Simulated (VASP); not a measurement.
Computed with MS2 meta-GGA, VASP's PBE PAW potentials (set 64) (plane waves; VASP 6.6.1).

VASP ran on this input.

### KPOINTS_OPT
```
k-points along high-symmetry lines
10
Line-mode
Reciprocal
  0.000000   0.000000   0.000000 ! GAMMA
  0.000000   0.500000   0.000000 ! X

  0.000000   0.500000   0.000000 ! X
  0.500000   0.500000   0.000000 ! M

  0.500000   0.500000   0.000000 ! M
  0.000000   0.000000   0.000000 ! GAMMA

  0.000000   0.000000   0.000000 ! GAMMA
  0.500000   0.500000   0.500000 ! R

  0.500000   0.500000   0.500000 ! R
  0.000000   0.500000   0.000000 ! X

  0.500000   0.500000   0.500000 ! R
  0.500000   0.500000   0.000000 ! M
```

KPOINTS:
```
Automatic mesh
0
Gamma
 5 5 5
0 0 0
```

INCAR:
```
# general
SYSTEM   =  Ag2O
PREC     =  Accurate
ENCUT    =  520
LREAL    =  .False.
LASPH    =  .True.

# electronic loop
EDIFF    =  1E-7
NELM     =  100
ALGO     =  Normal
LMAXMIX  =  4
LMIXTAU  =  .True.

# smearing
ISMEAR   =  -5

# functional
METAGGA  =  MS2

# ions
ISIF     =  2

# output
LWAVE    =  .False.
LCHARG   =  .False.
LORBIT   =  11
NEDOS    =  601

# other
LEFG     =  .True.
```

**POSCAR**
```
Ag2O
1
    4.7247161949     0.0000000000     0.0000000000
    0.0000000000     4.7247161949     0.0000000000
    0.0000000000     0.0000000000     4.7247161949
Ag O
4 2
Direct
  0.7500000000   0.2500000000   0.7500000000
  0.2500000000   0.7500000000   0.7500000000
  0.7500000000   0.7500000000   0.2500000000
  0.2500000000   0.2500000000   0.2500000000
  0.0000000000   0.0000000000   0.0000000000
  0.5000000000   0.5000000000   0.5000000000
```

POTCAR, in this order: Ag O (PBE.64 set). Program: vasp_std.

What VASP printed:

**OUTCAR**
```
 ion  position               nearest neighbor table
   1  0.750  0.250  0.750-   5 2.05   6 2.05   4 3.34   2 3.34   3 3.34   3 3.34   4 3.34   2 3.34
                             3 3.34   3 3.34   2 3.34   4 3.34   4 3.34   2 3.34
   2  0.250  0.750  0.750-   5 2.05   6 2.05   4 3.34   1 3.34   3 3.34   3 3.34   4 3.34   1 3.34
                             4 3.34   4 3.34   1 3.34   3 3.34   3 3.34   1 3.34
   3  0.750  0.750  0.250-   5 2.05   6 2.05   4 3.34   1 3.34   2 3.34   1 3.34   2 3.34   1 3.34
                             4 3.34   1 3.34   2 3.34   4 3.34   2 3.34   4 3.34
   4  0.250  0.250  0.250-   5 2.05   6 2.05   3 3.34   1 3.34   2 3.34   1 3.34   2 3.34   2 3.34
                             3 3.34   2 3.34   1 3.34   3 3.34   1 3.34   3 3.34
   5  0.000  0.000  0.000-   1 2.05   2 2.05   3 2.05   4 2.05
   6  0.500  0.500  0.500-   1 2.05   2 2.05   3 2.05   4 2.05
  LATTYP: Found a simple cubic cell.
 ALAT       =     4.7247161949
 Subroutine PRICEL returns:
 Original cell was already a primitive cell.
 Subroutine GETGRP returns: Found 48 space group operations
The static configuration has the point symmetry T_d .
 The point group associated with its full space group is O_h .
The dynamic configuration has the point symmetry T_d .
 Subroutine INISYM returns: Found 48 space group operations
 Subroutine IBZKPT returns following result:
 Found     10 irreducible k-points:

 Following reciprocal coordinates:
            Coordinates               Weight
...
```

OSZICAR:
```
       N       E                     dE             d eps       ncg     rms          rms(c)
DAV:   1     0.346134918817E+03    0.34613E+03   -0.26559E+04   660   0.154E+03
DAV:   2    -0.403381538742E+02   -0.38647E+03   -0.37566E+03   708   0.345E+02
DAV:   3    -0.667456880251E+02   -0.26408E+02   -0.26038E+02   750   0.923E+01
DAV:   4    -0.671510259100E+02   -0.40534E+00   -0.40369E+00   694   0.118E+01
DAV:   5    -0.671542664353E+02   -0.32405E-02   -0.32265E-02   805   0.105E+00    0.319E+01
DAV:   6    -0.208410407725E+02    0.46313E+02   -0.13029E+02   745   0.102E+02    0.205E+01
DAV:   7    -0.159592212634E+02    0.48818E+01   -0.86440E+00   676   0.253E+01    0.145E+01
DAV:   8    -0.163201700759E+02   -0.36095E+00   -0.63478E+00   662   0.201E+01    0.398E+00
DAV:   9    -0.151990729116E+02    0.11211E+01   -0.98374E-01   660   0.959E+00    0.211E+00
DAV:  10    -0.147866380305E+02    0.41243E+00   -0.65700E-01   662   0.757E+00    0.103E+00
DAV:  11    -0.151537326699E+02   -0.36709E+00   -0.43565E-01   660   0.678E+00    0.378E-01
DAV:  12    -0.151680141264E+02   -0.14281E-01   -0.12574E-02   701   0.855E-01    0.126E-01
DAV:  13    -0.151685426667E+02   -0.52854E-03   -0.33641E-04   718   0.164E-01    0.743E-02
DAV:  14    -0.151679641482E+02    0.57852E-03   -0.75780E-04   808   0.289E-01    0.424E-02
DAV:  15    -0.151685552142E+02   -0.59107E-03   -0.33640E-04   683   0.206E-01    0.353E-02
DAV:  16    -0.151685683363E+02   -0.13122E-04   -0.81086E-05   737   0.574E-02    0.109E-02
DAV:  17    -0.151685905070E+02   -0.22171E-04   -0.61796E-06   669   0.212E-02    0.106E-02
DAV:  18    -0.151685955171E+02   -0.50101E-05   -0.39733E-06   668   0.212E-02    0.638E-03
DAV:  19    -0.151686039869E+02   -0.84698E-05   -0.62039E-06   666   0.234E-02    0.139E-03
DAV:  20    -0.151686040714E+02   -0.84519E-07   -0.15683E-07   482   0.379E-03
   1 F= -.15168604E+02 E0= -.15168604E+02  d E =0.000000E+00
       N       E                     dE             ncg
       N       E                     dE             ncg
       N       E                     dE             ncg
       N       E                     dE             ncg
       N       E                     dE             ncg
       N       E                     dE             ncg
```

File OUTCAR:
```
------------------------ aborting loop because EDIFF is reached ----------------------------------------
  FORCE on cell =-STRESS in cart. coord.  units (eV):
  Direction    XX          YY          ZZ          XY          YZ          ZX
  --------------------------------------------------------------------------------------
  Total        0.0233718      0.0233718      0.0233718     -0.0000000     -0.0000000      0.0000000
  in kB        0.3550390      0.3550390      0.3550390     -0.0000000     -0.0000000      0.0000000
  external PRESSURE =       0.3550390 kB  Pullay stress =       0.0000000 kB
  volume of cell :      105.47
      direct lattice vectors                 reciprocal lattice vectors
     4.724716195  0.000000000  0.000000000     0.211652924  0.000000000  0.000000000
     0.000000000  4.724716195  0.000000000     0.000000000  0.211652924  0.000000000
     0.000000000  0.000000000  4.724716195     0.000000000  0.000000000  0.211652924
 POSITION                                       TOTAL-FORCE (eV/Angst)
 -----------------------------------------------------------------------------------
      3.54354      1.18118      3.54354        -0.000000     -0.000000     -0.000000
      1.18118      3.54354      3.54354         0.000000      0.000000      0.000000
      3.54354      3.54354      1.18118         0.000000     -0.000000     -0.000000
      1.18118      1.18118      1.18118        -0.000000      0.000000      0.000000
      0.00000      0.00000      0.00000         0.000000     -0.000000      0.000000
      2.36236      2.36236      2.36236         0.000000      0.000000     -0.000000
 -----------------------------------------------------------------------------------
    total drift:                                0.000000      0.000000      0.000000
  FREE ENERGIE OF THE ION-ELECTRON SYSTEM (eV)
  ---------------------------------------------------
  free  energy   TOTEN  =       -15.1686040714 eV

  energy  without entropy=      -15.1686040714  energy(sigma->0) =      -15.16860407

 total charge

# of ion       s       p       d       tot
------------------------------------------
    1        0.479   0.254   9.154   9.887
    2        0.479   0.254   9.154   9.887
    3        0.479   0.254   9.154   9.887
    4        0.479   0.254   9.154   9.887
    5        1.579   3.421   0.000   5.000
    6        1.579   3.421   0.000   5.000
--------------------------------------------------
tot          5.073   7.859  36.615  49.547

 Electric field gradients after diagonalization (V/A^2)
 (convention: |V_zz| > |V_xx| > |V_yy|)
----------------------------------------------------------------------
 ion       V_xx      V_yy      V_zz     asymmetry (V_yy - V_xx)/ V_zz
----------------------------------------------------------------------
   1      82.502    82.502  -165.005       0.000
   2      82.502    82.502  -165.005       0.000
   3      82.502    82.502  -165.005       0.000
   4      82.502    82.502  -165.005       0.000
   5      -0.000     0.000    -0.000      -0.054
   6       0.000    -0.000    -0.000       0.211
```
(Selected blocks of OUTCAR.)

The compound is Ag2O in the cuprite structure. It was relaxed first.
